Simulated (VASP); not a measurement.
# MoW (Pm-3m) in VASP: further runs, part 2 of 3

VASP 6.6.1.

**4. Single point, PBE**

Contents of INCAR:

```
SYSTEM = MoW
ALGO     = Normal         ! electronic algorithm
EDIFF    = 1E-6           ! SCF threshold, eV
ENCUT    = 520            ! plane-wave cutoff, eV
GGA      = PE             ! functional
ISIF     = 2              ! what is computed and relaxed
ISMEAR   = 0              ! smearing method
LASPH    = .True.         ! aspherical terms in the spheres
LCHARG   = .False.        ! write CHGCAR
LREAL    = .False.        ! projectors in reciprocal space
LWAVE    = .False.        ! write WAVECAR
NBANDS   = 21             ! bands
NELM     = 100            ! most SCF steps
PREC     = Accurate       ! precision mode
SIGMA    = 0.1            ! smearing width, eV
```

Contents of KPOINTS:

```
k-points
0
Gamma
  6 6 6
  0 0 0
```

Contents of POSCAR:

```
MoW
1.0
    3.1708475029      0.0000000000      0.0000000000
    0.0000000000      3.1708475029      0.0000000000
    0.0000000000      0.0000000000      3.1708475029
Mo W
1 1
Direct
    0.5000000000      0.5000000000      0.5000000000
    0.0000000000      0.0000000000      0.0000000000
```

Potentials or basis: VASP PAW PBE potentials, release 64 (Mo_sv, W_sv).

Started as:

```console
> cat potpaw_PBE.64/Mo_sv/POTCAR potpaw_PBE.64/W_sv/POTCAR > POTCAR
> mpirun -np 1 vasp_std > vasp.out
```

OUTCAR:

```text
SYSTEM = MoW
   EDIFF = 1E-6
   ENCUT = 520
   GGA = PE
   ISIF = 2
   ISMEAR = 0
   LASPH = .True.
   LREAL = .False.
   NELM = 100
   PREC = Accurate

 ion  position               nearest neighbor table
   1  0.500  0.500  0.500-   2 2.75   2 2.75   2 2.75   2 2.75   2 2.75   2 2.75   2 2.75   2 2.75

   2  0.000  0.000  0.000-   1 2.75   1 2.75   1 2.75   1 2.75   1 2.75   1 2.75   1 2.75   1 2.75

  LATTYP: Found a simple cubic cell.
 ALAT       =     3.1708475029

  Lattice vectors:

 A1 = (   3.1708475029,   0.0000000000,   0.0000000000)
 A2 = (   0.0000000000,   3.1708475029,   0.0000000000)
 A3 = (   0.0000000000,   0.0000000000,   3.1708475029)

Analysis of symmetry for initial positions (statically):
=====================================================================
 Subroutine PRICEL returns:
 Original cell was already a primitive cell.

 Routine SETGRP: Setting up the symmetry group for a
 simple cubic supercell.

 Subroutine GETGRP returns: Found 48 space group operations
 (whereof 48 operations were pure point group operations)
 out of a pool of 48 trial point group operations.

The static configuration has the point symmetry O_h .

Analysis of symmetry for dynamics (positions and initial velocities):
=====================================================================
 Subroutine PRICEL returns:
 Original cell was already a primitive cell.

 Routine SETGRP: Setting up the symmetry group for a
 simple cubic supercell.

 Subroutine GETGRP returns: Found 48 space group operations
 (whereof 48 operations were pure point group operations)
 out of a pool of 48 trial point group operations.

The dynamic configuration has the point symmetry O_h .

 Subroutine INISYM returns: Found 48 space group operations
 (whereof 48 operations are pure point group operations),
 and found     1 'primitive' translations

----------------------------------------------------------------------------------------

                                     Primitive cell

  volume of cell :      31.8806

  direct lattice vectors                    reciprocal lattice vectors
     3.170847503  0.000000000  0.000000000     0.315373098  0.000000000  0.000000000
     0.000000000  3.170847503  0.000000000     0.000000000  0.315373098  0.000000000
     0.000000000  0.000000000  3.170847503     0.000000000  0.000000000  0.315373098

  length of vectors
     3.170847503  3.170847503  3.170847503     0.315373098  0.315373098  0.315373098

  position of ions in fractional coordinates (direct lattice)
     0.500000000  0.500000000  0.500000000
     0.000000000  0.000000000  0.000000000

  ion indices of the primitive-cell ions
   primitive index   ion index
                 1           1
                 2           2

----------------------------------------------------------------------------------------

 KPOINTS: k-points

Automatic generation of k-mesh.
 Grid dimensions read from file:
 generate k-points for:    6    6    6

 Generating k-lattice:

  Cartesian coordinates                     Fractional coordinates (reciprocal lattice)
     0.052562183  0.000000000  0.000000000     0.166666667  0.000000000  0.000000000
     0.000000000  0.052562183  0.000000000     0.000000000  0.166666667  0.000000000
     0.000000000  0.000000000  0.052562183     0.000000000  0.000000000  0.166666667

  Length of vectors
     0.052562183  0.052562183  0.052562183

  Shift w.r.t. Gamma in fractional coordinates (k-lattice)
     0.000000000  0.000000000  0.000000000

 Subroutine IBZKPT returns following result:
 ===========================================

 Found     20 irreducible k-points:

 Following reciprocal coordinates:
            Coordinates               Weight
  0.000000  0.000000  0.000000      1.000000
  0.166667  0.000000  0.000000      6.000000
  0.333333  0.000000  0.000000      6.000000
  0.500000  0.000000  0.000000      3.000000
  0.166667  0.166667  0.000000     12.000000
  0.333333  0.166667  0.000000     24.000000
[... 12 lines left out ...]
  0.500000  0.500000  0.333333      6.000000
  0.500000  0.500000  0.500000      1.000000
   k-points           NKPTS =     20   k-points in BZ     NKDIM =     20   number of bands    NBANDS=     21
   number of dos      NEDOS =    301   number of ions     NIONS =      2
   total plane-waves  NPLWV =  13824
   dimension x,y,z NGX =    24 NGY =   24 NGZ =   24
   dimension x,y,z NGXF=    48 NGYF=   48 NGZF=   48
   ions per type =               1   1
   NGX,Y,Z   is equivalent  to a cutoff of  12.58, 12.58, 12.58 a.u.
   NGXF,Y,Z  is equivalent  to a cutoff of  25.17, 25.17, 25.17 a.u.
 SYSTEM =  MoW
   PREC   = accura    normal or accurate (medium, high low for compatibility)
   ISTART =      0    job   : 0-new  1-cont  2-samecut
   ICHARG =      2    charge: 1-file 2-atom 10-const
   ISPIN  =      1    spin polarized calculation?
   LNONCOLLINEAR =      F non collinear calculations
   LSORBIT =      F    spin-orbit coupling
   LASPH  =      T    aspherical Exc in radial PAW
   ENCUT  =  520.0 eV  38.22 Ry    6.18 a.u.   5.90  5.90  5.90*2*pi/ulx,y,z
   NELM   =    100;   NELMIN=  2; NELMDL= -5     # of ELM steps
   EDIFF  = 0.1E-05   stopping-criterion for ELM
   LREAL  =      F    real-space projection
   EDIFFG = 0.1E-04   stopping-criterion for IOM
   NSW    =      0    number of steps for IOM
   IBRION =     -1    ionic relax: 0-MD 1-quasi-New 2-CG
   NFREE  =      0    steps in history (QN), initial steepest desc. (CG)
   ISIF   =      2    stress and relaxation
   ISYM   =      2    0-nonsym 1-usesym 2-fastsym
   POTIM  = 0.5000    time-step for ionic-motion
   TEBEG  =    0.0;   TEEND  =   0.0 temperature during run
   PSTRESS=    0.0 pullay stress
   NELECT =      28.0000    total number of electrons
   NUPDOWN=      -1.0000    fix difference up-down
   EMIN   =  10.00;   EMAX   =-10.00  energy-range for DOS
   EFERMI =   0.00;   METHOD = LEGACY
   ISMEAR =     0;   SIGMA  =   0.10  broadening in eV -4-tet -1-fermi 0-gaus
   EFERMI_NEDOS =   21; number of points for ismear=-14 and -15
   IALGO  =     38    algorithm
   IMIX   =      4    mixing-type and parameters
     AMIX     =   0.40;   BMIX     =  1.00
     AMIX_MAG =   1.60;   BMIX_MAG =  1.00
  volume/ion in A,a.u.               =      15.94       107.57
  Fermi-wavevector in a.u.,A,eV,Ry     =   1.567781  2.962677 33.442280  2.457938
  Thomas-Fermi vector in A             =   2.669910
   LORBIT       =      0    0 simple, 1 ext, 2 COOP (PROOUT), +10 PAW based schemes
   GGA     = PE    functional components
   LHFCALC =     F    Hartree Fock is set to
   AEXX    =    0.0000 exact exchange contribution
   IVDW    =     0    specifies the selected vdW correction
   LEPSILON=     F    determine dielectric tensor
   LRPA    =     F    only Hartree local field effects (RPA)
 non-spin polarized calculation
 Gauss-broadening in eV      SIGMA  =   0.10
  energy-cutoff  :      520.00
  volume of cell :       31.88
 maximum number of plane-waves:       912
 NGX is ok and might be reduce to    24
   NGX = 11   NGY = 11   NGZ = 11

 number of electron      28.0000003 magnetization

 Free energy of the ion-electron system (eV)
  ---------------------------------------------------
  ext. energy  EPLUGINS =         0.00000000
  ---------------------------------------------------
  free energy    TOTEN  =       -23.94138918 eV

  energy without entropy =      -23.93774411  energy(sigma->0) =      -23.93956664

 E-fermi :  11.8445     XC(G=0): -13.4470

 val. band max:       11.8421037553   @ k =   0.5000   0.5000   0.1667
 cond. band min:      12.0233802598   @ k =   0.5000   0.1667   0.0000
 fundamental gap:      0.1812765045
 Fermi energy:        11.8444987492

 k-point     1 :       0.0000    0.0000    0.0000
  band No.  band energies     occupation
      1     -62.3558      2.00000
      2     -49.1606      2.00000
      3     -26.5165      2.00000
      4     -26.5165      2.00000
      5     -26.5165      2.00000
      6     -23.0919      2.00000
[... 13 lines left out ...]
     20      20.3790      0.00000
     21      20.3790      0.00000
[... 433 lines left out ...]
 k-point    20 :       0.5000    0.5000    0.5000
  band No.  band energies     occupation
      1     -62.3293      2.00000
      2     -49.1057      2.00000
      3     -26.6468      2.00000
      4     -26.6468      2.00000
      5     -26.6468      2.00000
      6     -23.3692      2.00000
[... 13 lines left out ...]
     20      21.0995      0.00000
     21      22.9019      0.00000

------------------------ aborting loop because EDIFF is reached ----------------------------------------

  FORCE on cell =-STRESS in cart. coord.  units (eV):
  Direction    XX          YY          ZZ          XY          YZ          ZX
  --------------------------------------------------------------------------------------
  -------------------------------------------------------------------------------------
  Total        0.1002611      0.1002611      0.1002611      0.0000000     -0.0000000      0.0000000
  in kB        5.0386842      5.0386842      5.0386842      0.0000000     -0.0000000      0.0000000
  external PRESSURE =       5.0386842 kB  Pullay stress =       0.0000000 kB

 VOLUME and BASIS-vectors are now :
 -----------------------------------------------------------------------------
  energy-cutoff  :      520.00
  volume of cell :       31.88
      direct lattice vectors                 reciprocal lattice vectors
     3.170847503  0.000000000  0.000000000     0.315373098  0.000000000  0.000000000
     0.000000000  3.170847503  0.000000000     0.000000000  0.315373098  0.000000000
     0.000000000  0.000000000  3.170847503     0.000000000  0.000000000  0.315373098

 POSITION                                       TOTAL-FORCE (eV/Angst)
 -----------------------------------------------------------------------------------
      1.58542      1.58542      1.58542         0.000000      0.000000      0.000000
      0.00000      0.00000      0.00000         0.000000      0.000000      0.000000
 -----------------------------------------------------------------------------------
    total drift:                                0.000000      0.000000     -0.000000

  FREE ENERGIE OF THE ION-ELECTRON SYSTEM (eV)
  ---------------------------------------------------
  free  energy   TOTEN  =       -23.9413891822 eV

  energy  without entropy=      -23.9377441055  energy(sigma->0) =      -23.93956664
```

Wall time 15 s (1 thread of Intel Xeon Platinum 8259CL at 2.50GHz (Skylake/Cascade Lake), shared host); peak memory 0.14 GiB.

Results:

| Quantity | Value |
| --- | --- |
| Free energy | -23.9414 eV |
| Pressure | 0.5 GPa |
| Band gap on the k mesh | none (metal or under the smearing width) |

The run has no spin-orbit coupling, so splittings on W are missing.

(Part 2 of 3 ends here.)
